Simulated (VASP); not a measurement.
# SnSe monolayer and its bilayer, part 3 of 6

Aim: relax SnSe monolayer, place its levels against the vacuum, then find how two sheets stack and bind.

VASP 6.6.1, plane waves and PAW; the level of theory is named at each step.

So far. Step 3 (A second relaxation): The start already met the threshold, so nothing moved. Step 4 (Vacuum level and density of states): The vacuum level lies 4.48 eV above the highest filled level at the upper face; both faces agree, as the slab has next to no dipole.

## (5) The slab in a field, field -0.1

Level of this step: PBE with D3(BJ); plane waves and PAW (Sn, Se) (VASP).

A field across the slab, with the atoms held, gives the electronic response: the dipole changes linearly with the field, and the energy has a linear term from the slab's own dipole and a quadratic one from its polarisability.

INCAR

```
SYSTEM = SnSe
PREC = Normal
ENCUT = 350
EDIFF = 1E-06
NELM = 120
ISMEAR = 0
SIGMA = 0.03
LREAL = .FALSE.
ALGO = Fast
GGA = PE
IVDW = 12
NBANDS = 16
LORBIT = 11
LWAVE = .FALSE.
LCHARG = .FALSE.
KPAR = 4
IDIPOL = 3
LDIPOL = .TRUE.
DIPOL = 0.5 0.5 0.5
EFIELD = -0.1
```

POSCAR

```
SnSe
1.0
    4.4899724930      0.0000000000      0.0000000000
    0.0000000000      4.2689688995      0.0000000000
    0.0000000000      0.0000000000     22.0000000000
Sn Se
2 2
Direct
    0.0963822206      0.0000000000      0.5652329923
    0.5963822206      0.5000000000      0.4347670077
    0.5236177794      0.5000000000      0.5577094421
    0.0236177794      0.0000000000      0.4422905579
```

KPOINTS

```
Automatic mesh
0
Gamma
7 7 1
0 0 0
```

PAW data sets: Sn and Se (PBE family, release 64).

Run with:

```
mpirun -np 4 vasp_std
```

The log of the run:

```text
[... set-up lines as in an earlier step ...]
 entering main loop
       N       E                     dE             d eps       ncg     rms          rms(c)
DAV:   1     0.115970206660E+03    0.11597E+03   -0.48708E+03   512   0.619E+02
DAV:   2    -0.745900234342E-01   -0.11604E+03   -0.11132E+03   824   0.130E+02
DAV:   3    -0.164016964395E+02   -0.16327E+02   -0.16193E+02   704   0.574E+01
DAV:   4    -0.168167461879E+02   -0.41505E+00   -0.41373E+00   656   0.111E+01
DAV:   5    -0.168254154587E+02   -0.86693E-02   -0.86476E-02   680   0.144E+00    0.454E+00
RMM:   6    -0.162995648351E+02    0.52585E+00   -0.72810E-01   528   0.328E+00    0.270E+00
RMM:   7    -0.162731377423E+02    0.26427E-01   -0.30824E-01   569   0.221E+00    0.116E+00
RMM:   8    -0.162592897757E+02    0.13848E-01   -0.38756E-02   596   0.999E-01    0.176E-01
RMM:   9    -0.162563695726E+02    0.29202E-02   -0.60398E-03   647   0.403E-01    0.102E-01
RMM:  10    -0.162544148041E+02    0.19548E-02   -0.38097E-03   636   0.250E-01    0.620E-02
RMM:  11    -0.162541037734E+02    0.31103E-03   -0.12209E-03   651   0.145E-01    0.298E-02
RMM:  12    -0.162549188665E+02   -0.81509E-03   -0.54618E-04   607   0.980E-02    0.181E-02
RMM:  13    -0.162555452074E+02   -0.62634E-03   -0.17825E-04   627   0.559E-02    0.969E-03
RMM:  14    -0.162559844392E+02   -0.43923E-03   -0.81411E-05   651   0.374E-02    0.685E-03
RMM:  15    -0.162561996308E+02   -0.21519E-03   -0.25025E-05   635   0.202E-02    0.360E-03
RMM:  16    -0.162562943014E+02   -0.94671E-04   -0.78174E-06   574   0.103E-02    0.206E-03
RMM:  17    -0.162563340285E+02   -0.39727E-04   -0.35153E-06   566   0.638E-03    0.890E-04
RMM:  18    -0.162563425314E+02   -0.85028E-05   -0.13006E-06   476   0.345E-03    0.359E-04
RMM:  19    -0.162563482204E+02   -0.56890E-05   -0.54161E-07   444   0.239E-03    0.171E-04
RMM:  20    -0.162563495171E+02   -0.12967E-05   -0.12963E-07   323   0.158E-03    0.129E-04
RMM:  21    -0.162563515070E+02   -0.19899E-05   -0.12575E-07   362   0.152E-03    0.683E-05
RMM:  22    -0.162563519471E+02   -0.44007E-06   -0.23597E-08   209   0.121E-03
   1 F= -.17203854E+02 E0= -.17203854E+02  d E =-.159310E-18
```

Run time: 16 s. Hardware: 4 MPI ranks of AMD EPYC 9R14 (Zen 4), shared host; peak memory 0.93 GiB.

Parts of OUTCAR (step 5):

```text
   NELECT =      20.0000    total number of electrons

 dipolmoment           0.000000      0.000000     -0.058144 electrons x Angstroem

 E-fermi :  -2.2069

 k-point     1 :       0.0000    0.0000    0.0000
  band No.  band energies     occupation
    ...
      6      -5.3087      2.00000
      7      -5.1965      2.00000
      8      -3.9930      2.00000
      9      -3.9911      2.00000
     10      -2.6734      2.00000
     11      -0.8484      0.00000
     12       0.8315      0.00000
     13       1.2504      0.00000
     14       1.4643      0.00000
     15       1.7834      0.00000
    ...

 Edisp (eV)   -0.94750

  Total      -0.01670     0.01397     0.01517     0.00000     0.00000     0.00768
  in kB      -0.06346     0.05307     0.05763     0.00000     0.00000     0.02917
  external pressure =        0.02 kB  Pullay stress =        0.00 kB

 POSITION                                       TOTAL-FORCE (eV/Angst)
 -----------------------------------------------------------------------------------
      0.43275      0.00000     12.43513         0.007846      0.000000      0.025965
      2.67774      2.13448      9.56487         0.010550      0.000000      0.021754
      2.35103      2.13448     12.26961        -0.004643      0.000000     -0.013174
      0.10604      0.00000      9.73039        -0.013753      0.000000     -0.034544
 -----------------------------------------------------------------------------------
    total drift:                                0.000376     -0.000000      0.000030

  FREE ENERGIE OF THE ION-ELECTRON SYSTEM (eV)
  ---------------------------------------------------
  free  energy   TOTEN  =       -17.2038540264 eV

  energy  without entropy=      -17.2038540264  energy(sigma->0) =      -17.20385403

 vacuum level on the upper side and lower side of the slab         2.797         1.224

[... 9 parts as in an earlier step ...]

[... 8 further parts left out ...]
```

This step gave:

```
electronic cycles : 22
Fermi energy      : -2.207 eV
dipole moment     : 0, 0, -0.05814 e·Å
```

VASP counts the dipole in electrons times Å, so a positive number points the physical dipole along −c. A positive EFIELD is likewise a physical field along −c.

Energy at zero smearing: -17.20385 eV.

## (6) The slab in a field, field 0.1

Changes to INCAR since step 5:

```diff
@@ -19,2 +19,2 @@
 DIPOL = 0.5 0.5 0.5
-EFIELD = -0.1
+EFIELD = 0.1
```

POSCAR is that of step 5.

KPOINTS is that of step 5.

Run with:

```
mpirun -np 4 vasp_std
```

The log of the run:

```text
[... set-up lines as in an earlier step ...]
 entering main loop
       N       E                     dE             d eps       ncg     rms          rms(c)
DAV:   1     0.116253913293E+03    0.11625E+03   -0.48687E+03   512   0.619E+02
DAV:   2     0.751424349415E+00   -0.11550E+03   -0.11011E+03   760   0.130E+02
DAV:   3    -0.163462003238E+02   -0.17098E+02   -0.16951E+02   712   0.581E+01
DAV:   4    -0.168146803364E+02   -0.46848E+00   -0.46671E+00   648   0.117E+01
[...]
RMM:  20    -0.162563495868E+02   -0.13807E-05   -0.13387E-07   334   0.158E-03    0.123E-04
RMM:  21    -0.162563515243E+02   -0.19375E-05   -0.12104E-07   357   0.149E-03    0.641E-05
RMM:  22    -0.162563519787E+02   -0.45444E-06   -0.21951E-08   210   0.120E-03
   1 F= -.17203854E+02 E0= -.17203854E+02  d E =-.368739E-18
```

Elapsed: 15 s, on 4 MPI ranks; peak memory 0.94 GiB.

Parts of OUTCAR (step 6):

```text
 Edisp (eV)   -0.94750

  Total      -0.01671     0.01396     0.01516     0.00000     0.00000    -0.00768
  in kB      -0.06348     0.05303     0.05758     0.00000     0.00000    -0.02916
  external pressure =        0.02 kB  Pullay stress =        0.00 kB

 POSITION                                       TOTAL-FORCE (eV/Angst)
 -----------------------------------------------------------------------------------
      0.43275      0.00000     12.43513         0.010548      0.000000     -0.021754
      2.67774      2.13448      9.56487         0.007847      0.000000     -0.025965
      2.35103      2.13448     12.26961        -0.013748      0.000000      0.034546
      0.10604      0.00000      9.73039        -0.004646      0.000000      0.013174
 -----------------------------------------------------------------------------------
    total drift:                                0.000382     -0.000000     -0.000026

  FREE ENERGIE OF THE ION-ELECTRON SYSTEM (eV)
  ---------------------------------------------------
  free  energy   TOTEN  =       -17.2038540581 eV

  energy  without entropy=      -17.2038540581  energy(sigma->0) =      -17.20385406

[... 2 parts as in an earlier step ...]

[... 1 further part left out ...]
[key lines of the parts left out:]
E-fermi :  -2.2090
```

This step gave:

* Fermi energy: -2.209 eV
* dipole moment: 0, 0, 0.05815 e·Å

Energy at zero smearing: -17.20385 eV.

## (7) With spin-orbit coupling

This step: PBE with D3(BJ), spin-orbit coupling; plane waves and PAW (Sn, Se) (VASP 6.6.1).

For heavy elements spin-orbit coupling shifts the highest filled levels.

Changes to INCAR since step 6:

```diff
@@ -11,4 +11,8 @@
 IVDW = 12
-NBANDS = 16
-LORBIT = 11
+LNONCOLLINEAR = .TRUE.
+MAGMOM = 0 0 0 0 0 0 0 0 0 0 0 0
+NBANDS = 32
+GGA_COMPAT = .FALSE.
+LASPH = .TRUE.
+LSORBIT = .TRUE.
 LWAVE = .FALSE.
@@ -19,2 +23 @@
 DIPOL = 0.5 0.5 0.5
-EFIELD = 0.1
```

POSCAR is that of step 6.

KPOINTS is that of step 6.

KPOINTS_OPT

```
Line mode
14
Line-mode
Reciprocal
  0.00000000   0.00000000   0.00000000 GAMMA
 -0.50000000   0.00000000   0.00000000 X

 -0.50000000   0.00000000   0.00000000 X
 -0.50000000  -0.50000000   0.00000000 S

 -0.50000000  -0.50000000   0.00000000 S
  0.00000000  -0.50000000   0.00000000 Y

  0.00000000  -0.50000000   0.00000000 Y
  0.00000000   0.00000000   0.00000000 GAMMA

  0.00000000   0.00000000   0.00000000 GAMMA
 -0.50000000  -0.50000000   0.00000000 S
```

Run with:

```
mpirun -np 4 vasp_ncl
```

The log of the run:

```text
[... set-up lines as in an earlier step ...]
 entering main loop
       N       E                     dE             d eps       ncg     rms          rms(c)
DAV:   1     0.123385704247E+03    0.12339E+03   -0.45899E+03  1792   0.618E+02
DAV:   2     0.501167025790E+01   -0.11837E+03   -0.11352E+03  2720   0.134E+02
DAV:   3    -0.159660473019E+02   -0.20978E+02   -0.20648E+02  2248   0.616E+01
DAV:   4    -0.168666483982E+02   -0.90060E+00   -0.89311E+00  2208   0.157E+01
DAV:   5    -0.168884026790E+02   -0.21754E-01   -0.21717E-01  2288   0.226E+00    0.456E+00
RMM:   6    -0.163897454840E+02    0.49866E+00   -0.68895E-01  1826   0.322E+00    0.271E+00
RMM:   7    -0.163642185792E+02    0.25527E-01   -0.28142E-01  1951   0.214E+00    0.127E+00
RMM:   8    -0.163523395378E+02    0.11879E-01   -0.17166E-02  2200   0.752E-01    0.565E-01
RMM:   9    -0.163492962062E+02    0.30433E-02   -0.10210E-02  2225   0.507E-01    0.146E-01
RMM:  10    -0.163479072282E+02    0.13890E-02   -0.29015E-03  2238   0.242E-01    0.834E-02
RMM:  11    -0.163461797087E+02    0.17275E-02   -0.30673E-03  2314   0.216E-01    0.382E-02
RMM:  12    -0.163465683183E+02   -0.38861E-03   -0.78174E-04  2267   0.111E-01    0.350E-02
RMM:  13    -0.163474119511E+02   -0.84363E-03   -0.44252E-04  2122   0.747E-02    0.154E-02
RMM:  14    -0.163476005025E+02   -0.18855E-03   -0.96110E-05  2190   0.370E-02    0.136E-02
RMM:  15    -0.163479483957E+02   -0.34789E-03   -0.41301E-05  2324   0.265E-02    0.403E-03
RMM:  16    -0.163480517334E+02   -0.10334E-03   -0.85686E-06  2163   0.114E-02    0.411E-03
RMM:  17    -0.163481395184E+02   -0.87785E-04   -0.34533E-06  2052   0.660E-03    0.180E-03
RMM:  18    -0.163481828795E+02   -0.43361E-04   -0.25435E-06  2088   0.502E-03    0.658E-04
RMM:  19    -0.163481960734E+02   -0.13194E-04   -0.68650E-07  1713   0.249E-03    0.349E-04
RMM:  20    -0.163482030657E+02   -0.69922E-05   -0.48579E-07  1786   0.216E-03    0.171E-04
RMM:  21    -0.163482043319E+02   -0.12662E-05   -0.11890E-07  1232   0.126E-03    0.203E-04
RMM:  22    -0.163482069280E+02   -0.25961E-05   -0.16500E-07  1526   0.134E-03    0.115E-04
RMM:  23    -0.163482072145E+02   -0.28648E-06   -0.15146E-08   894   0.877E-04
   1 F= -.17295709E+02 E0= -.17295709E+02  d E =-.726608E-20  mag=     0.0000    -0.0000     0.0000
 Start KPOINTS_OPT (optional k-point list driver)
k-point batch [1-28\70]
       N       E                     dE             ncg
DAV:   1    -0.423891645643E+03   -0.85557E+04     1808
DAV:   2    -0.354689697525E+04   -0.31230E+04     2744
DAV:   3    -0.409538958531E+04   -0.54849E+03     2272
DAV:   4    -0.411790252869E+04   -0.22513E+02     2224
DAV:   5    -0.411845404675E+04   -0.55152E+00     2296
DAV:   6    -0.411846852313E+04   -0.14476E-01     2232
DAV:   7    -0.411846905454E+04   -0.53141E-03     2336
DAV:   8    -0.411846908130E+04   -0.26768E-04     2184
DAV:   9    -0.411846908280E+04   -0.14923E-05     1608
DAV:  10    -0.411846908290E+04   -0.10578E-06     1392
[...]
k-point batch [57-70\70]
       N       E                     dE             ncg
DAV:   1     0.212177979599E+04   -0.38483E+04      896
DAV:   2     0.507362992824E+03   -0.16144E+04     1312
DAV:   3     0.230454264859E+03   -0.27691E+03     1112
DAV:   4     0.218680466056E+03   -0.11774E+02     1200
DAV:   5     0.218424977473E+03   -0.25549E+00     1168
DAV:   6     0.218416017686E+03   -0.89598E-02     1232
DAV:   7     0.218415678007E+03   -0.33968E-03     1200
DAV:   8     0.218415660476E+03   -0.17531E-04     1192
DAV:   9     0.218415659513E+03   -0.96295E-06      928
```

Elapsed: 3.1 min, on 4 MPI ranks; peak memory 3.1 GiB; 12 min of CPU time.

From OUTCAR (step 7):

```text
   k-points           NKPTS =     28   k-points in BZ     NKDIM =     28   number of bands    NBANDS=     32

   NELECT =      20.0000    total number of electrons

 dipolmoment           0.000000      0.000000     -0.000000 electrons x Angstroem

 E-fermi :  -2.1950

 k-point     1 :       0.0000    0.0000    0.0000
  band No.  band energies     occupation
    ...
     16      -4.1531      1.00000
     17      -3.8633      1.00000
     18      -3.8633      1.00000
     19      -2.6554      1.00000
     20      -2.6554      1.00000
     21      -0.8645      0.00000
     22      -0.8645      0.00000
     23       0.8222      0.00000
     24       0.8222      0.00000
     25       1.1918      0.00000
    ...

 Edisp (eV)   -0.94750

  Total      -0.00394     0.01224     0.00399     0.00000     0.00000     0.00000
  in kB      -0.01497     0.04651     0.01515     0.00000     0.00000     0.00000
  external pressure =        0.02 kB  Pullay stress =        0.00 kB

 POSITION                                       TOTAL-FORCE (eV/Angst)
 -----------------------------------------------------------------------------------
      0.43275      0.00000     12.43513         0.015516      0.000000     -0.001489
      2.67774      2.13448      9.56487         0.015516      0.000000      0.001489
      2.35103      2.13448     12.26961        -0.015516      0.000000      0.008514
      0.10604      0.00000      9.73039        -0.015516      0.000000     -0.008514
 -----------------------------------------------------------------------------------
    total drift:                                0.000430     -0.000000      0.000000

  FREE ENERGIE OF THE ION-ELECTRON SYSTEM (eV)
  ---------------------------------------------------
  free  energy   TOTEN  =       -17.2957092938 eV

  energy  without entropy=      -17.2957092938  energy(sigma->0) =      -17.29570929

 vacuum level on the upper side and lower side of the slab         1.984         1.984

 Spin-Orbit-Coupling matrix elements
 Ion:    1  E_soc:     -0.0514110
 Ion:    2  E_soc:     -0.0514110
 Ion:    3  E_soc:     -0.0415612
 Ion:    4  E_soc:     -0.0415612

[... 7 parts as in an earlier step ...]

[... 8 further parts left out ...]
```

LASPH is switched on together with spin-orbit coupling, so the change from the scalar run holds both.

Numbers from this step:

```yaml
electronic_cycles: 23
free_energy_toten: -17.30 eV
fermi_energy: -2.195 eV
least_gap_on_mesh_and_path: 1.057 eV
least_direct_gap_on_mesh_and_path: 1.160 eV
dipole_moment: 0, 0, 0 e·Å
```

On-site spin-orbit energy by atom:

| atom | on-site spin-orbit energy (eV) |
| --- | --- |
| Sn1 | -0.0514 |
| Sn2 | -0.0514 |
| Se3 | -0.0416 |
| Se4 | -0.0416 |

Electronic bands along the path, in eV, zero at the valence-band top; v1 is the highest filled band, c1 the lowest empty one:

| point | v4 | v3 | v2 | v1 | c1 | c2 | c3 | c4 |
| --- | --- | --- | --- | --- | --- | --- | --- | --- |
| Γ | -1.51 | -1.51 | -0.30 | -0.30 | 1.49 | 1.49 | 3.17 | 3.17 |
| 0.46 of the way | -0.80 | -0.80 | -0.59 | -0.59 | 1.76 | 1.76 | 2.23 | 2.23 |
| X | -0.34 | -0.34 | -0.34 | -0.34 | 1.50 | 1.50 | 1.50 | 1.50 |
| 0.54 of the way | -1.41 | -1.41 | -1.26 | -1.26 | 2.60 | 2.60 | 2.81 | 2.81 |
| S | -1.58 | -1.58 | -1.48 | -1.48 | 3.20 | 3.20 | 3.27 | 3.27 |
| 0.46 of the way | -1.51 | -1.42 | -1.37 | -1.30 | 2.48 | 2.57 | 2.68 | 2.72 |
| Y | -0.61 | -0.61 | -0.51 | -0.51 | 1.32 | 1.32 | 1.46 | 1.46 |
| 0.54 of the way | -1.02 | -0.82 | -0.56 | -0.52 | 1.74 | 1.75 | 2.22 | 2.28 |
| Γ | -1.51 | -1.51 | -0.30 | -0.30 | 1.49 | 1.49 | 3.17 | 3.17 |
| 0.54 of the way | -1.36 | -1.35 | -0.42 | -0.39 | 1.61 | 1.64 | 2.55 | 2.58 |
| S | -1.58 | -1.58 | -1.48 | -1.48 | 3.20 | 3.20 | 3.27 | 3.27 |

(Continued in part 4 of 6.)

[Lines on the potential files, build, host, timing and source positions are cut from VASP's logs without a mark.]

[Logs are printed without paths, hosts, clocks, repeated set-up lines and the standing remarks that a program may print on its own settings, such as how far it seeks lower states.]

[Hosts, paths, dates, database ids (printed as entryN), source tags and the programs' standing remarks are cut or masked in the printed files.]

[Runs that stopped without an error message from VASP are left out.]

[In band tables of VASP the shares of atoms and orbitals are scaled to a sum of 1 inside the atoms' spheres.]
